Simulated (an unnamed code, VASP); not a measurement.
MnClF: VASP beside the unnamed code

```
CELL_PARAMETERS angstrom
3.91323 0.00000 0.00000
0.00000 3.91323 0.00000
0.00000 0.00000 6.42309
ATOMIC_POSITIONS crystal
Cl 0.25000 0.25000 0.64910
Cl 0.75000 0.75000 0.35090
F 0.75000 0.25000 0.00000
F 0.25000 0.75000 0.00000
Mn 0.25000 0.25000 0.20445
Mn 0.75000 0.75000 0.79555
```

The cell was built by a generator and needn't be a form met in nature.

Alike in both runs: task single point; functional PBE; k mesh 5 × 5 × 3; no spin polarisation.

```csv
,VASP,unnamed code
version,VASP 6.6.1,unnamed code
potentials or method,"VASP PAW PBE potentials, release 64 (Cl, F, Mn_pv)",PAW plane waves
plane-wave cutoff (eV),520,420
occupations,"fermi-dirac, width 0.1 eV",fermi-dirac
valence electrons in the cell,54,58
```

VASP gave:

| Item | Value |
| --- | --- |
| gap on the k mesh at the Fermi level (eV) | none |
| pressure (GPa) | -12.3 |
| largest component of the traceless stress (GPa) | 2.74 |
| rms of the force components (eV/Å) | 0.185 |

**Question.** Estimate the unnamed code's values.

**Answer.** gap on the k mesh at the Fermi level (eV): none; pressure (GPa): -12.2; largest component of the traceless stress (GPa): 2.75; rms of the force components (eV/Å): 0.185.

Atom by atom the forces differ by 0.001 eV/Å (rms over components). A gap of «none» marks a metal or a gap that the smearing closes. The two sets of potentials don't hold the same shells in valence.

Caveats: the run has no spin polarisation; semilocal functionals often make such compounds metallic where correlation or magnetic order opens a gap, which also shifts bond lengths. With open d or f shells a metallic result of PBE can be an artefact of self-interaction; +U or a hybrid may open a gap. Spin polarisation is off, so any magnetic state and its effect on volume and gap are missing.

Cost of the runs:

- unnamed code: 6.9 s of wall time on 1 thread of an Intel Xeon Platinum 8488C (Sapphire Rapids), started by `dft run input.yaml --threads 1 --pin off --max-ram 2560MiB --backend cpu --events-out ev --progress --plain --runs-dir out`.

Each time is that of a single run on a shared host, so it is rough. A time includes anything else that the run computed. The unnamed code was a development build. These times show the scale of the cost.
